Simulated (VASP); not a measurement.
Hf2ZrGe2:

```
Zr Hf Ge
1.0
     3.79519    0.00000    0.00000
    -1.89759    3.28673    0.00000
     0.00000    0.00000   16.39358
Zr Hf Ge
2 4 4
Direct
  0.00000 0.00000 0.50000
  0.00000 0.00000 0.00000
  0.33333 0.66667 0.67006
  0.66667 0.33333 0.32994
  0.66667 0.33333 0.17006
  0.33333 0.66667 0.82994
  0.66667 0.33333 0.60271
  0.33333 0.66667 0.39729
  0.33333 0.66667 0.10271
  0.66667 0.33333 0.89729
```

The cell was built by a generator and needn't be a form met in nature.

| Item | Value |
| --- | --- |
| Program | VASP 6.6.1 |
| Task | relaxation of cell and atoms |
| Functional | PBE |
| Potentials or basis | VASP PAW PBE potentials, release 64 (Zr_sv, Hf_pv, Ge_d) |
| Cutoff | 520 eV |
| k mesh | 5 × 5 × 1 |
| Occupations | gaussian, width 0.15 eV |
| Spin | no spin polarisation |

At the start: pressure 14.5 GPa; volume 20.45 Å³/atom.

Where does the relaxation end?

Over 9 steps the energy falls by 284.3 meV/atom and the volume is 22.71 Å³/atom (+11.1 %); space group P6_3/mmc (No. 194, to 0.05 Å).

Step by step:
```csv
step,energy change (eV),largest force (eV/Å),pressure (GPa),volume (Å³)
1,0.0000,2.8201,14.51,204.49
2,-0.9367,1.6451,-9.98,264.16
3,-1.8596,1.1687,-2.59,237.05
4,-2.5745,0.8173,-2.61,235.63
5,-2.7375,0.5131,-2.27,234.33
6,-2.7947,0.3417,2.58,222.76
7,-2.8191,0.3548,0.91,226.76
8,-2.8399,0.1045,0.05,227.26
9,-2.8427,0.0355,0.17,227.13
```

Final structure:
```yaml
crystal:
  lattice:
    - [3.78399, 0.00000, 0.00000]
    - [-1.89200, 3.27703, 0.00000]
    - [0.00000, 0.00000, 18.31691]
  atoms:
    - { symbol: Zr, position: [0.00000, 0.00000, 0.50000] }
    - { symbol: Zr, position: [0.00000, 0.00000, 0.00000] }
    - { symbol: Hf, position: [0.33333, 0.66667, 0.66796] }
    - { symbol: Hf, position: [0.66667, 0.33333, 0.33204] }
    - { symbol: Hf, position: [0.66667, 0.33333, 0.16796] }
    - { symbol: Hf, position: [0.33333, 0.66667, 0.83204] }
    - { symbol: Ge, position: [0.66667, 0.33333, 0.58841] }
    - { symbol: Ge, position: [0.33333, 0.66667, 0.41159] }
    - { symbol: Ge, position: [0.33333, 0.66667, 0.08841] }
    - { symbol: Ge, position: [0.66667, 0.33333, 0.91159] }
```

Caveat: the k mesh is coarse (spacing up to 0.38 Å⁻¹), so the values aren't converged; the relaxation stopped at a loose force limit of 0.08 eV/Å, so its end isn't a converged minimum.

The PBE cell relaxation behind this (10 atoms in its input) took 9 min (wall time) on one MPI rank of Intel Xeon Platinum 8488C (Sapphire Rapids). Command: `mpirun -np 1 vasp_std > vasp.out`. The host was shared, so the time is rough.
